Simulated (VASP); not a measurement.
A convergence study with VASP on Fe3Si (space group Fm-3m): one setting is varied, all else stays as given below, so the limit is that of these other settings. Each run relaxes cell and ions from the cell shown.

```xyz
4
Lattice="0.0000 2.8137 2.8137 2.8137 0.0000 2.8137 2.8137 2.8137 0.0000" Properties=species:S:1:pos:R:3 pbc="T T T"
Fe     4.2205     4.2205     4.2205
Fe     1.4068     1.4068     1.4068
Fe     2.8137     2.8137     2.8137
Si     0.0000     0.0000     0.0000
```

All values below come from PBEsol GGA, VASP's PBE PAW potentials (set 64) (plane waves; VASP). The tightest run used: 550 eV cut-off, 10×10×10 Γ-centred mesh, first-order Methfessel-Paxton smearing of 0.10 eV, potentials Fe Si.

| setting | relaxed volume (Å³/atom) | E (eV/atom) | moment (μB) | irreducible k-points |
|---|---|---|---|---|
| 2×2×2 mesh | 10.867 | -8.5080 | 6.502 | 3 |
| 3×3×3 mesh | 10.558 | -8.5176 | 4.667 | 4 |
| 4×4×4 mesh | 10.489 | -8.5298 | 4.249 | 8 |

These are the cheaper rows. They are too coarse to extrapolate from: going from the 3×3×3 to the 4×4×4 mesh leads away from the 10×10×10 results in volume, energy and moment alike.

The 10×10×10 results, and how far the 4×4×4 row lies from them:
| quantity | tightest run | last row shown is off by |
|---|---|---|
| relaxed volume (Å³/atom) | 10.589 | -0.100 |
| E (eV/atom) | -8.5191 | -0.0108 |
| moment (μB) | 4.847 | -0.598 |

The structure comes from a computed database's Fe3Si entry (Fm-3m); how it stands against other phases isn't given here.
